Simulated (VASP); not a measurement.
Calculation: PBE GGA, VASP's PBE PAW potentials (set 64) (plane waves; VASP).

VASP ran on this input.

**POSCAR**
```
Ge
1
    0.0000000000     2.8794735311     2.8794735311
    2.8794735311     0.0000000000     2.8794735311
    2.8794735311     2.8794735311     0.0000000000
Ge
2
Direct
  0.0000000000   0.0000000000   0.0000000000
  0.2500000000   0.2500000000   0.2500000000
```

### KPOINTS
```
k-points along high-symmetry lines
15
Line-mode
Reciprocal
  0.000000   0.000000   0.000000 ! GAMMA
  0.500000   0.000000   0.500000 ! X

  0.500000   0.000000   0.500000 ! X
  0.625000   0.250000   0.625000 ! U

  0.375000   0.375000   0.750000 ! K
  0.000000   0.000000   0.000000 ! GAMMA

  0.000000   0.000000   0.000000 ! GAMMA
  0.500000   0.500000   0.500000 ! L

  0.500000   0.500000   0.500000 ! L
  0.500000   0.250000   0.750000 ! W

  0.500000   0.250000   0.750000 ! W
  0.500000   0.000000   0.500000 ! X
```

INCAR:
```
ISMEAR=0   # Gaussian
PREC=Accurate
GGA=PE   # PBE
EDIFF=1E-6
ICHARG=11   # fixed density
SYSTEM=Ge
ALGO=Normal
LREAL=.FALSE.
NELM=100
LWAVE=.FALSE.
LCHARG=.FALSE.
ENCUT=520   # plane-wave cut-off (eV)
LASPH=.TRUE.
LMAXMIX=4   # l cut-off of mixed one-centre charges
SIGMA=0.05   # width (eV)
```

POTCAR, in this order: Ge_d (PBE.64 set). Program: vasp_std. Read from the step before: CHGCAR.

The run wrote:

**OSZICAR**
```
       N       E                     dE             d eps       ncg     rms          rms(c)
DAV:   1     0.162617343714E+03    0.16262E+03   -0.15477E+04  3268   0.414E+03
DAV:   2     0.133231985241E+02   -0.14929E+03   -0.14719E+03  3256   0.530E+02
DAV:   3    -0.661151307776E+01   -0.19935E+02   -0.19587E+02  3566   0.145E+02
DAV:   4    -0.727552274386E+01   -0.66401E+00   -0.65818E+00  3650   0.296E+01
DAV:   5    -0.728814386129E+01   -0.12621E-01   -0.12586E-01  3642   0.419E+00
DAV:   6    -0.728851838953E+01   -0.37453E-03   -0.37446E-03  3672   0.639E-01
DAV:   7    -0.728853571636E+01   -0.17327E-04   -0.17327E-04  4088   0.130E-01
DAV:   8    -0.728853622371E+01   -0.50735E-06   -0.50694E-06  3096   0.183E-02
   1 F= -.72885362E+01 E0= -.72864538E+01  d E =-.416489E-02
```

OUTCAR:
```
 val. band max:        4.4934757232   @ k =   0.0000   0.0000   0.0000

 cond. band min:       4.5209853619   @ k =   0.5000   0.5000   0.5000



 k-point     1 :       0.0000    0.0000    0.0000
  band No.  band energies     occupation
      1     -20.2521      2.00000
      2     -20.2521      2.00000
      3     -20.2521      2.00000
      4     -20.2200      2.00000
      5     -20.2200      2.00000
      6     -20.0364      2.00000
      7     -20.0364      2.00000
      8     -20.0364      2.00000
      9     -20.0273      2.00000
     10     -20.0273      2.00000
     11      -7.8848      2.00000
     12       4.0520      2.00000
     13       4.4935      1.23990
     14       4.4935      1.23969
     15       4.4935      1.23969
     16       7.0214      0.00000
     17       7.0214      0.00000
     18       7.0214      0.00000

 k-point     2 :       0.0357    0.0000    0.0357
  band No.  band energies     occupation
      1     -20.2530      2.00000
      2     -20.2525      2.00000
      3     -20.2525      2.00000
      4     -20.2193      2.00000
      5     -20.2179      2.00000
      6     -20.0414      2.00000
      7     -20.0357      2.00000
      8     -20.0357      2.00000
      9     -20.0279      2.00000
     10     -20.0236      2.00000
     11      -7.8650      2.00000
     12       3.5785      2.00000
     13       4.3993      1.99701
     14       4.3993      1.99701
     15       4.9604      0.00000
     16       6.9551      0.00000
     17       7.1409      0.00000
     18       7.1409      0.00000

 k-point     3 :       0.0714    0.0000    0.0714
  band No.  band energies     occupation
      1     -20.2551      2.00000
      2     -20.2538      2.00000
      3     -20.2538      2.00000
      4     -20.2175      2.00000
      5     -20.2123      2.00000
      6     -20.0505      2.00000
      7     -20.0339      2.00000
      8     -20.0339      2.00000
      9     -20.0296      2.00000
     10     -20.0187      2.00000
...
```

The density is held fixed in this step, so its total energy and stress have no physical meaning. The two printed band edges don't mark a true gap: the 28 electrons fill 14 bands, and bands 13 to 15 meet at Γ (4.4935 eV), each partly filled, with band 12 below them at 4.0520 eV. Without spin–orbit coupling, PBE thus leaves Ge gapless at this volume, though real Ge is a semiconductor.

The compound is Ge in the diamond structure. It was relaxed first, which changed the volume by +5 %.
